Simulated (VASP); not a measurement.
Write the native input for VASP 6.6.1 that does the following.

| Quantity | Value |
| --- | --- |
| Task | relaxation of the atoms |
| Functional | PBE |
| Potentials or basis | VASP PAW PBE potentials, release 64 (W_sv, C, Ag) |
| Cutoff | 520 eV |
| k mesh | 13 × 13 × 1 |
| Occupations | methfessel-paxton, width 0.1 eV |
| Spin | no spin polarisation |
| Dipole correction | yes |
| Atoms held fixed (from 0) | [0] |
| Further INCAR settings | ALGO = Fast; EDIFF = 1e-07; IBRION = 2; EDIFFG = -0.02; NSW = 90 |

The structure of Ag4W4C3 (an interface model) lies in POSCAR:

```
Ag4W4C3
1.0
    1.4613884900      2.5311991400      0.0000000000
   -2.9227769700      0.0000000000      0.0000000000
    0.0000000000      0.0000000000     30.1490871400
W C Ag
4 3 4
Selective dynamics
Direct
    0.0000000000      0.0000000000      0.1990110000  F F F
    0.0000000000      0.0000000000      0.2936151000  T T T
    0.0000000000      0.0000000000      0.3882192000  T T T
    0.0000000000      0.0000000000      0.4828232900  T T T
    0.6666670000      0.3333330000      0.2463130500  T T T
    0.6666670000      0.3333330000      0.3409171500  T T T
    0.6666670000      0.3333330000      0.4355212400  T T T
    0.6666670000      0.3333330000      0.5657445400  T T T
    0.3333330000      0.6666670000      0.6441593600  T T T
    0.0000000000      0.0000000000      0.7225741800  T T T
    0.6666670000      0.3333330000      0.8009890000  T T T
```

The cell was built by a generator and needn't be a form met in nature.

These files were run (other wordings do the same):

INCAR

```
  ALGO = Fast
  DIPOL = 0.5 0.5 0.465
  EDIFF = 1E-7
  EDIFFG = -0.02
  ENCUT = 520
  GGA = PE
  IBRION = 2
  IDIPOL = 3
  ISIF = 2
  ISMEAR = 1
  KPAR = 4
  LASPH = True
  LCHARG = False
  LDIPOL = True
  LREAL = False
  LWAVE = False
  NELM = 120
  NSW = 90
  PREC = Accurate
  SIGMA = 0.1
```

KPOINTS

```
k-points
0
Gamma
  13 13 1
```

Potentials or basis: VASP PAW PBE potentials, release 64 (W_sv, C, Ag).

Command:

```sh
$ cat potpaw_PBE.64/W_sv/POTCAR potpaw_PBE.64/C/POTCAR potpaw_PBE.64/Ag/POTCAR > POTCAR
$ mpirun -np 4 vasp_std > vasp.out
```

It gave:

```yaml
Energy_gained_by_relaxing: 8.8 meV/atom
Ionic_steps: 36
Band_gap_on_the_k_mesh: none (metal or under the smearing width)
```

Run time: 43 min on 4 MPI ranks on Intel(R) Xeon(R) 6975P-C (Granite Rapids), on a shared host, peak memory 0.56 GiB a rank.
